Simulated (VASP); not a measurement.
# Mg31CoO32 (a cell with a defect) in VASP: single point with r2SCAN

Aim: the single point of Mg31CoO32 (a cell with a defect) with r2SCAN.

Program: VASP 6.6.1. These are calculated values, not measurements. Logs are shortened: lines on timing, memory, paths and dates and some standing lists are left out, and cuts for length are marked.

### 1 The cell of the first run

The cell holds a defect, 64 atoms: a = 7.600 Å, b = 7.600 Å, c = 7.600 Å, α = 90.00°, β = 90.00°, γ = 90.00°.

### 2 Single point, r2SCAN, collinear spin, ferromagnetic start

The input, POSCAR:

```
Mg31CoO32
1.0
    7.6000000000      0.0000000000      0.0000000000
    0.0000000000      7.6000000000      0.0000000000
    0.0000000000      0.0000000000      7.6000000000
Co Mg O
1 31 32
Direct
    0.0000000000      0.0000000000      0.0000000000
    0.0000000000      0.2500000000      0.2500000000
    0.2500000000      0.0000000000      0.2500000000
    0.2500000000      0.2500000000      0.0000000000
    0.0000000000      0.0000000000      0.5000000000
    0.0000000000      0.2500000000      0.7500000000
    0.2500000000      0.0000000000      0.7500000000
    0.2500000000      0.2500000000      0.5000000000
    0.0000000000      0.5000000000      0.0000000000
    0.0000000000      0.7500000000      0.2500000000
    0.2500000000      0.5000000000      0.2500000000
    0.2500000000      0.7500000000      0.0000000000
    0.0000000000      0.5000000000      0.5000000000
    0.0000000000      0.7500000000      0.7500000000
    0.2500000000      0.5000000000      0.7500000000
    0.2500000000      0.7500000000      0.5000000000
    0.5000000000      0.0000000000      0.0000000000
    0.5000000000      0.2500000000      0.2500000000
    0.7500000000      0.0000000000      0.2500000000
    0.7500000000      0.2500000000      0.0000000000
    0.5000000000      0.0000000000      0.5000000000
    0.5000000000      0.2500000000      0.7500000000
    0.7500000000      0.0000000000      0.7500000000
    0.7500000000      0.2500000000      0.5000000000
    0.5000000000      0.5000000000      0.0000000000
    0.5000000000      0.7500000000      0.2500000000
    0.7500000000      0.5000000000      0.2500000000
    0.7500000000      0.7500000000      0.0000000000
    0.5000000000      0.5000000000      0.5000000000
    0.5000000000      0.7500000000      0.7500000000
    0.7500000000      0.5000000000      0.7500000000
    0.7500000000      0.7500000000      0.5000000000
    0.2500000000      0.2500000000      0.2500000000
    0.2500000000      0.0000000000      0.0000000000
    0.0000000000      0.2500000000      0.0000000000
    0.0000000000      0.0000000000      0.2500000000
    0.2500000000      0.2500000000      0.7500000000
    0.2500000000      0.0000000000      0.5000000000
    0.0000000000      0.2500000000      0.5000000000
    0.0000000000      0.0000000000      0.7500000000
    0.2500000000      0.7500000000      0.2500000000
    0.2500000000      0.5000000000      0.0000000000
    0.0000000000      0.7500000000      0.0000000000
    0.0000000000      0.5000000000      0.2500000000
    0.2500000000      0.7500000000      0.7500000000
    0.2500000000      0.5000000000      0.5000000000
    0.0000000000      0.7500000000      0.5000000000
    0.0000000000      0.5000000000      0.7500000000
    0.7500000000      0.2500000000      0.2500000000
    0.7500000000      0.0000000000      0.0000000000
    0.5000000000      0.2500000000      0.0000000000
    0.5000000000      0.0000000000      0.2500000000
    0.7500000000      0.2500000000      0.7500000000
    0.7500000000      0.0000000000      0.5000000000
    0.5000000000      0.2500000000      0.5000000000
    0.5000000000      0.0000000000      0.7500000000
    0.7500000000      0.7500000000      0.2500000000
    0.7500000000      0.5000000000      0.0000000000
    0.5000000000      0.7500000000      0.0000000000
    0.5000000000      0.5000000000      0.2500000000
    0.7500000000      0.7500000000      0.7500000000
    0.7500000000      0.5000000000      0.5000000000
    0.5000000000      0.7500000000      0.5000000000
    0.5000000000      0.5000000000      0.7500000000
```

The input, INCAR.step1:

```
ALGO = Normal
EDIFF = 1E-5
ENCUT = 580
GGA = PE
GGA_COMPAT = F
ISMEAR = -1
ISPIN = 2
LASPH = T
LCHARG = F
LMAXMIX = 4
LREAL = Auto
LWAVE = T
MAGMOM = 3 0 0 0 0 0 0 0 0 0 0 0 0 0 0 0 0 0 0 0 0 0 0 0 0 0 0 0 0 0 0 0 0 0 0 0 0 0 0 0 0 0 0 0 0 0 0 0 0 0 0 0 0 0 0 0 0 0 0 0 0 0 0 0
NBANDS = 174
NELM = 200
PREC = Accurate
SIGMA = 0.1
```

The input, INCAR.step2:

```
ALGO = Normal
EDIFF = 1E-6
ENCUT = 580
GGA_COMPAT = F
ISIF = 2
ISMEAR = -1
ISPIN = 2
ISTART = 1
LASPH = T
LCHARG = F
LMAXMIX = 4
LMIXTAU = T
LORBIT = 11
LREAL = Auto
LWAVE = F
MAGMOM = 3 0 0 0 0 0 0 0 0 0 0 0 0 0 0 0 0 0 0 0 0 0 0 0 0 0 0 0 0 0 0 0 0 0 0 0 0 0 0 0 0 0 0 0 0 0 0 0 0 0 0 0 0 0 0 0 0 0 0 0 0 0 0 0
METAGGA = R2SCAN
NBANDS = 174
NELM = 200
PREC = Accurate
SIGMA = 0.1
```

The input, KPOINTS:

```
k-points
0
Gamma
  1 1 1
```

Potentials or basis: VASP PAW PBE potentials, release 64 (Co, Mg, O).

Started as:

```
cat potpaw_PBE.64/Co/POTCAR potpaw_PBE.64/Mg/POTCAR potpaw_PBE.64/O/POTCAR > POTCAR
cp INCAR.step1 INCAR
mpirun -np 1 vasp_gam > vasp.out
cp INCAR.step2 INCAR
mpirun -np 1 vasp_gam > vasp.out
```

OUTCAR:

```text
EDIFF = 1E-6
   ENCUT = 580
   ISIF = 2
   ISMEAR = -1
   ISPIN = 2
   ISTART = 1
   LASPH = T
   LORBIT = 11
   LREAL = Auto
   METAGGA = R2SCAN
   NELM = 200
   PREC = Accurate

 ion  position               nearest neighbor table
   1  0.000  0.000  0.000-  34 1.90  35 1.90  36 1.90  40 1.90  43 1.90  50 1.90  12 2.69  14 2.69
                            19 2.69  20 2.69  23 2.69  28 2.69   2 2.69   3 2.69   4 2.69   6 2.69
   2  0.000  0.250  0.250-  33 1.90  35 1.90  36 1.90  39 1.90  44 1.90  49 1.90  11 2.69  13 2.69
                            19 2.69  20 2.69  24 2.69  27 2.69   1 2.69   3 2.69   4 2.69   5 2.69
   3  0.250  0.000  0.250-  33 1.90  34 1.90  36 1.90  38 1.90  41 1.90  52 1.90  12 2.69  16 2.69
                            17 2.69  18 2.69  21 2.69  26 2.69   1 2.69   2 2.69   4 2.69   5 2.69
   4  0.250  0.250  0.000-  33 1.90  34 1.90  35 1.90  37 1.90  42 1.90  51 1.90  11 2.69  15 2.69
                            17 2.69  18 2.69  22 2.69  25 2.69   1 2.69   2 2.69   3 2.69   6 2.69
   5  0.000  0.000  0.500-  36 1.90  38 1.90  39 1.90  40 1.90  47 1.90  54 1.90  14 2.69  16 2.69
                            19 2.69  23 2.69  24 2.69  32 2.69   2 2.69   3 2.69   6 2.69   7 2.69
   6  0.000  0.250  0.750-  35 1.90  37 1.90  39 1.90  40 1.90  48 1.90  53 1.90  13 2.69  15 2.69
                            20 2.69  23 2.69  24 2.69  31 2.69   1 2.69   4 2.69   5 2.69   7 2.69
   7  0.250  0.000  0.750-  34 1.90  37 1.90  38 1.90  40 1.90  45 1.90  56 1.90  14 2.69  16 2.69
                            17 2.69  21 2.69  22 2.69  30 2.69   1 2.69   4 2.69   5 2.69   6 2.69
   8  0.250  0.250  0.500-  33 1.90  37 1.90  38 1.90  39 1.90  46 1.90  55 1.90  13 2.69  15 2.69
                            18 2.69  21 2.69  22 2.69  29 2.69   2 2.69   3 2.69   5 2.69   6 2.69
   9  0.000  0.500  0.000-  35 1.90  42 1.90  43 1.90  44 1.90  48 1.90  58 1.90  14 2.69  15 2.69
[... 77 lines left out ...]
  63  0.500  0.750  0.500-  16 1.90  21 1.90  26 1.90  29 1.90  30 1.90  32 1.90
  64  0.500  0.500  0.750-  15 1.90  22 1.90  25 1.90  29 1.90  30 1.90  31 1.90

  LATTYP: Found a simple cubic cell.
 ALAT       =     7.6000000000

  Lattice vectors:

 A1 = (   7.6000000000,   0.0000000000,   0.0000000000)
 A2 = (   0.0000000000,   7.6000000000,   0.0000000000)
 A3 = (   0.0000000000,   0.0000000000,   7.6000000000)

Analysis of symmetry for initial positions (statically):
=====================================================================
 Subroutine PRICEL returns:
 Original cell was already a primitive cell.

 Routine SETGRP: Setting up the symmetry group for a
 simple cubic supercell.

 Subroutine GETGRP returns: Found 48 space group operations
 (whereof 48 operations were pure point group operations)
 out of a pool of 48 trial point group operations.

The static configuration has the point symmetry O_h .

Analysis of symmetry for dynamics (positions and initial velocities):
=====================================================================
 Subroutine PRICEL returns:
 Original cell was already a primitive cell.

[... 274 lines left out ...]
 Fermi energy:         9.6979116545

 spin component 1

 k-point     1 :       0.0000    0.0000    0.0000
  band No.  band energies     occupation
      1     -14.5111      1.00000
      2     -13.3416      1.00000
      3     -13.3010      1.00000
      4     -13.3010      1.00000
      5     -13.2753      1.00000
      6     -13.2753      1.00000
[... 135 lines left out ...]
    142      18.3465      0.00000
    143      18.4214      0.00000
 Fermi energy:         9.6979116545

 spin component 2

 k-point     1 :       0.0000    0.0000    0.0000
  band No.  band energies     occupation
      1     -14.5058      1.00000
      2     -13.3275      1.00000
      3     -13.2945      1.00000
      4     -13.2945      1.00000
      5     -13.2712      1.00000
      6     -13.2712      1.00000
[... 135 lines left out ...]
    142      18.3898      0.00000
    143      18.4209      0.00000
 [bands above 143 left out]

------------------------ aborting loop because EDIFF is reached ----------------------------------------

  FORCE on cell =-STRESS in cart. coord.  units (eV):
  Direction    XX          YY          ZZ          XY          YZ          ZX
  --------------------------------------------------------------------------------------
  -------------------------------------------------------------------------------------
  Total      256.8562483    256.8562483    256.8562483      0.0000000     -0.0000000      0.0000000
  in kB      937.4755298    937.4755298    937.4755298      0.0000000     -0.0000000      0.0000000
  external PRESSURE =     937.4755298 kB  Pullay stress =       0.0000000 kB

 VOLUME and BASIS-vectors are now :
 -----------------------------------------------------------------------------
  energy-cutoff  :      580.00
  volume of cell :      438.98
      direct lattice vectors                 reciprocal lattice vectors
     7.600000000  0.000000000  0.000000000     0.131578947  0.000000000  0.000000000
     0.000000000  7.600000000  0.000000000     0.000000000  0.131578947  0.000000000
     0.000000000  0.000000000  7.600000000     0.000000000  0.000000000  0.131578947

 POSITION                                       TOTAL-FORCE (eV/Angst)
 -----------------------------------------------------------------------------------
      0.00000      0.00000      0.00000         0.000000      0.000000     -0.000000
      0.00000      1.90000      1.90000         0.000000     -0.168090     -0.168090
      1.90000      0.00000      1.90000        -0.168090      0.000000     -0.168090
      1.90000      1.90000      0.00000        -0.168090     -0.168090     -0.000000
      0.00000      0.00000      3.80000         0.000000      0.000000     -0.000000
      0.00000      1.90000      5.70000         0.000000     -0.168090      0.168090
[... 56 lines left out ...]
      3.80000      5.70000      3.80000         0.000000      0.005756     -0.000000
      3.80000      3.80000      5.70000         0.000000      0.000000      0.005756
 -----------------------------------------------------------------------------------
    total drift:                                0.000000     -0.000000      0.000000

  FREE ENERGIE OF THE ION-ELECTRON SYSTEM (eV)
  ---------------------------------------------------
  free  energy   TOTEN  =      -486.7313267116 eV

  energy  without entropy=     -486.5926959047  energy(sigma->0) =     -486.66201131

 total charge

# of ion       s       p       d       tot
------------------------------------------
    1        0.441   0.735   7.586   8.761
    2        0.199   0.308   0.160   0.667
    3        0.199   0.308   0.160   0.667
    4        0.199   0.308   0.160   0.667
    5        0.198   0.310   0.157   0.665
    6        0.199   0.308   0.160   0.667
[... 56 lines left out ...]
   63        1.560   3.799   0.000   5.360
   64        1.560   3.799   0.000   5.360
--------------------------------------------------
tot         56.550 131.722  12.529 200.801

 magnetization (x)

# of ion       s       p       d       tot
------------------------------------------
    1        0.006   0.007   0.906   0.919
    2       -0.000  -0.000  -0.000  -0.000
    3       -0.000  -0.000  -0.000  -0.000
    4       -0.000  -0.000  -0.000  -0.000
    5        0.003   0.000   0.001   0.004
    6       -0.000  -0.000  -0.000  -0.000
[... 56 lines left out ...]
   63        0.000  -0.000   0.000  -0.000
   64        0.000  -0.000   0.000  -0.000
--------------------------------------------------
tot          0.034   0.058   0.908   1.000
```

Run time: 25 min. Hardware: 1 thread of Oxide Virtual Turin-like, shared host; peak memory 0.76 GiB.

What came out:

```yaml
Free_energy: -486.7313 eV
Pressure: 93.7 GPa
Largest_force: 0.644 eV/Å
Band_gap_on_the_k_mesh: zero (filled and empty bands touch)
Net_moment: 1.00 μB per cell
Site_moments: Co +0.92; Mg -0.00, +0.00 (each value once); O -0.00, +0.01, +0.00 (each value once) μB
Valence_electrons_inside_the_program's_atomic_spheres: Co 8.76; Mg 0.67; O 5.36, 5.33 (each value once)
```

Forces on the atoms (eV/Å):
```
Co   0.000  0.000  0.000
Mg   0.000 -0.168 -0.168
Mg  -0.168  0.000 -0.168
Mg  -0.168 -0.168  0.000
Mg   0.000  0.000  0.000
Mg   0.000 -0.168  0.168
Mg  -0.168  0.000  0.168
Mg   0.002  0.002  0.000
Mg   0.000  0.000  0.000
Mg   0.000  0.168 -0.168
Mg   0.002  0.000  0.002
Mg  -0.168  0.168  0.000
Mg   0.000  0.000  0.000
Mg   0.000  0.168  0.168
Mg   0.002  0.000 -0.002
Mg   0.002 -0.002  0.000
Mg   0.000  0.000  0.000
Mg   0.000  0.002  0.002
Mg   0.168  0.000 -0.168
Mg   0.168 -0.168  0.000
Mg   0.000  0.000  0.000
Mg   0.000  0.002 -0.002
Mg   0.168  0.000  0.168
Mg  -0.002  0.002  0.000
Mg   0.000  0.000  0.000
Mg   0.000 -0.002  0.002
Mg  -0.002  0.000  0.002
Mg   0.168  0.168  0.000
Mg   0.000  0.000  0.000
Mg   0.000 -0.002 -0.002
Mg  -0.002  0.000 -0.002
Mg  -0.002 -0.002  0.000
O   -0.008 -0.008 -0.008
O    0.644  0.000  0.000
O    0.000  0.644  0.000
O    0.000  0.000  0.644
O   -0.008 -0.008  0.008
O    0.000  0.000  0.000
O    0.000  0.000  0.000
O    0.000  0.000 -0.644
O   -0.008  0.008 -0.008
O    0.000  0.000  0.000
O    0.000 -0.644  0.000
O    0.000  0.000  0.000
O   -0.008  0.008  0.008
O   -0.006  0.000  0.000
O    0.000  0.000  0.000
O    0.000  0.000  0.000
O    0.008 -0.008 -0.008
O   -0.644  0.000  0.000
O    0.000  0.000  0.000
O    0.000  0.000  0.000
O    0.008 -0.008  0.008
O    0.000  0.000  0.000
O    0.000 -0.006  0.000
O    0.000  0.000  0.000
O    0.008  0.008 -0.008
O    0.000  0.000  0.000
O    0.000  0.000  0.000
O    0.000  0.000 -0.006
O    0.008  0.008  0.008
O    0.006  0.000  0.000
O    0.000  0.006  0.000
O    0.000  0.000  0.006
```

Caveat: the k points lie up to 0.83 Å⁻¹ apart, too coarse for converged energies, forces and pressures; the PAW data sets were made with another functional, which shifts forces and pressure a little; semilocal functionals often make such compounds metallic where correlation or magnetic order opens a gap, which also shifts bond lengths.
